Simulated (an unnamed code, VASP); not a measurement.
## One calculation of NiS2, two programs

INCAR

```
SYSTEM = NiS2
ALGO = Fast ; DIPOL = 0.5 0.5 0.256
EDIFF = 1E-7 ; ENCUT = 520
GGA = PE ; IDIPOL = 3
ISIF = 2 ; ISMEAR = 0
IVDW = 12 ; LASPH = .TRUE.
LCHARG = .FALSE. ; LDIPOL = .TRUE.
LREAL = .FALSE. ; LWAVE = .FALSE.
NBANDS = 18 ; NELM = 100
PREC = Accurate ; SIGMA = 0.1
```

Contents of KPOINTS:

```
k-points
0
G
  12 12 1
  0 0 0
```

The input POSCAR:

```
NiS2
1.0
    3.4866830061      0.0000000000      0.0000000000
   -1.7433415030      3.0195560582      0.0000000000
    0.0000000000      0.0000000000     21.7936205568
Ni S
1 2
Direct
    0.0000000000      0.0000000000      0.2557356234
    0.3333333333      0.6666666667      0.3049888045
    0.3333333333      0.6666666667      0.2064824423
```

Input for the unnamed code:

```yaml
crystal:
  lattice:
    - [3.4866830061, 0.0, 0.0]
    - [-1.743341503, 3.0195560582, 0.0]
    - [0.0, 0.0, 21.7936205568]
  atoms:
    - { symbol: Ni, position: [0.0, 0.0, 0.2557356234] }
    - { symbol: S, position: [0.3333333333, 0.6666666667, 0.3049888045] }
    - { symbol: S, position: [0.3333333333, 0.6666666667, 0.2064824423] }
basis:
  ecutwfc: 420
kpoints:
  mp_grid: { grid: [12, 12, 1] }
hamiltonian:
  xc: pbe
  dispersion: d3bj
scf:
  occupations: { method: gaussian, width: 0.1 }
output:
  forces: true
  eigenvalues: true
efield:
  axis: 3
  dipole_correction: true
  ramp_width: 0.04
```

Alike in both runs: task single point; functional PBE; dispersion D3(BJ); k mesh 12 × 12 × 1; occupations gaussian, width 0.1 eV; no spin polarisation.

|  | VASP | unnamed code |
| --- | --- | --- |
| version | VASP 6.6.1 | unnamed code |
| potentials or method | VASP PAW PBE potentials, release 64 (Ni, S) | scalar-relativistic, plane waves, PAW |
| plane-wave cutoff (eV) | 520 | 420 |
| valence electrons in the cell | 22 | 30 |

|  | VASP | unnamed code | unnamed code less VASP |
| --- | --- | --- | --- |
| gap on the k mesh at the Fermi level (eV) | none | none | - |
| rms of the force components (eV/Å) | 0.066 | 0.002 | -0.0639 |
| work function, face that differs most (eV) | 3.80 | 3.83 | +0.028 |

Atom by atom the forces differ by 0.064 eV/Å (rms over components). A gap of «none» marks a metal or a gap that the smearing closes. The functional is the same, so the differences come from potentials, cutoffs and numerics. The two sets of potentials don't hold the same shells in valence.

Caveats: the run has no spin polarisation. Spin polarisation is off, so any magnetic state and its effect on volume and gap are missing.
